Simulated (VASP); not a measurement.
All values below come from PBEsol GGA, VASP's PBE PAW potentials (set 64) (plane waves; VASP 6.6.1).

VASP ran on this input.

### KPOINTS
```
k-points along high-symmetry lines
7
Line-mode
Reciprocal
  0.000000   0.000000   0.000000 ! GAMMA
  0.500000   0.000000   0.000000 ! X

  0.500000   0.000000   0.000000 ! X
  0.500000   0.500000   0.000000 ! S

  0.500000   0.500000   0.000000 ! S
  0.000000   0.500000   0.000000 ! Y

  0.000000   0.500000   0.000000 ! Y
  0.000000   0.000000   0.000000 ! GAMMA

  0.000000   0.000000   0.000000 ! GAMMA
  0.000000   0.000000   0.500000 ! Z

  0.000000   0.000000   0.500000 ! Z
  0.500000   0.000000   0.500000 ! U

  0.500000   0.000000   0.500000 ! U
  0.500000   0.500000   0.500000 ! R

  0.500000   0.500000   0.500000 ! R
  0.000000   0.500000   0.500000 ! T

  0.000000   0.500000   0.500000 ! T
  0.000000   0.000000   0.500000 ! Z

  0.500000   0.000000   0.000000 ! X
  0.500000   0.000000   0.500000 ! U

  0.000000   0.500000   0.000000 ! Y
  0.000000   0.500000   0.500000 ! T

  0.500000   0.500000   0.000000 ! S
  0.500000   0.500000   0.500000 ! R
```

**INCAR**
```
SYSTEM  =  Ge2Pt
PREC  =  Accurate; ENCUT  =  400; LREAL  =  .FALSE.
LASPH  =  .TRUE.; ICHARG  =  11
EDIFF  =  1E-7; NELM  =  100; ALGO  =  Normal
LMAXMIX  =  6
ISMEAR  =  0; SIGMA  =  0.05
GGA  =  PS
LWAVE  =  .FALSE.; LCHARG  =  .FALSE.; LORBIT  =  11
```

POSCAR:
```
Ge2Pt
1.0
  5.7810353014   0.0000000000   0.0000000000
  0.0000000000   6.1979601215   0.0000000000
  0.0000000000   0.0000000000   2.9143755890
Pt Ge
2 4
Cart
  0.0000000000   0.0000000000   0.0000000000
  2.8905176507   3.0989800608   1.4571877945
  0.9658696051   3.8937611280   0.0000000000
  4.8151656963   2.3041989935   0.0000000000
  1.9246480456   0.7947810673   1.4571877945
  3.8563872558   5.4031790542   1.4571877945
```

POTCAR, in this order: Pt Ge_d (PBE.64 set). Program: vasp_std. Read from the step before: CHGCAR.

What VASP printed:

**OSZICAR**
```
       N       E                     dE             d eps       ncg     rms          rms(c)
DAV:   1     0.778565232492E+03    0.77857E+03   -0.30379E+04  9685   0.395E+03
DAV:   2     0.101468245749E+03   -0.67710E+03   -0.65693E+03  7584   0.922E+02
DAV:   3    -0.277856236754E+02   -0.12925E+03   -0.12517E+03  8094   0.219E+02
DAV:   4    -0.361036191380E+02   -0.83180E+01   -0.81872E+01  9068   0.636E+01
DAV:   5    -0.363088017665E+02   -0.20518E+00   -0.20463E+00  8547   0.105E+01
DAV:   6    -0.363175701777E+02   -0.87684E-02   -0.87650E-02 10576   0.179E+00
DAV:   7    -0.363178000422E+02   -0.22986E-03   -0.22986E-03  9367   0.249E-01
DAV:   8    -0.363178057441E+02   -0.57019E-05   -0.57017E-05 10851   0.355E-02
DAV:   9    -0.363178058641E+02   -0.12005E-06   -0.12033E-06  7478   0.425E-03
DAV:  10    -0.363178058686E+02   -0.44420E-08   -0.52645E-08  5484   0.110E-03
   1 F= -.36317806E+02 E0= -.36315721E+02  d E =-.416931E-02
```

File OUTCAR:
```
 val. band max:        7.6825230716   @ k =   0.0000   0.5000   0.2500

 cond. band min:       7.7121265170   @ k =   0.1667   0.0000   0.5000



 k-point     1 :       0.0000    0.0000    0.0000
  band No.  band energies     occupation
      1     -16.7034      2.00000
      2     -16.6983      2.00000
      3     -16.6272      2.00000
      4     -16.6259      2.00000
      5     -16.5903      2.00000
      6     -16.5893      2.00000
      7     -16.5817      2.00000
      8     -16.5814      2.00000
      9     -16.5576      2.00000
     10     -16.5526      2.00000
     11     -16.5507      2.00000
     12     -16.5492      2.00000
     13     -16.5406      2.00000
     14     -16.5332      2.00000
     15     -16.5172      2.00000
     16     -16.5154      2.00000
     17     -16.4900      2.00000
     18     -16.4790      2.00000
     19     -16.4522      2.00000
     20     -16.4435      2.00000
     21      -4.8300      2.00000
     22      -2.5835      2.00000
     23      -0.7144      2.00000
     24      -0.6973      2.00000
     25       0.7696      2.00000
     26       1.7528      2.00000
     27       1.9855      2.00000
     28       3.1324      2.00000
     29       3.3504      2.00000
     30       4.2519      2.00000
     31       4.4280      2.00000
     32       4.6499      2.00000
     33       4.7022      2.00000
     34       5.3217      2.00000
     35       5.3569      2.00000
     36       5.4228      2.00000
     37       5.4427      2.00000
     38       5.5477      2.00000
     39       9.3185      0.00000
     40      12.1898      0.00000
     41      13.1154      0.00000
     42      13.2782      0.00000
     43      13.8163      0.00000
     44      14.1682      0.00000
     45      14.2679      0.00000

 k-point     2 :       0.0833    0.0000    0.0000
  band No.  band energies     occupation
      1     -16.7033      2.00000
      2     -16.6983      2.00000
      3     -16.6272      2.00000
      4     -16.6260      2.00000
...
```

The density is held fixed in this step, so its total energy and stress have no physical meaning. Unless said otherwise, spin-orbit coupling is left out, though it shifts the bands of the heavy elements here.

The structure comes from a measured Ge2Pt entry (Pnnm) of the Crystallography Open Database, whose conditions weren't checked. It was relaxed first.
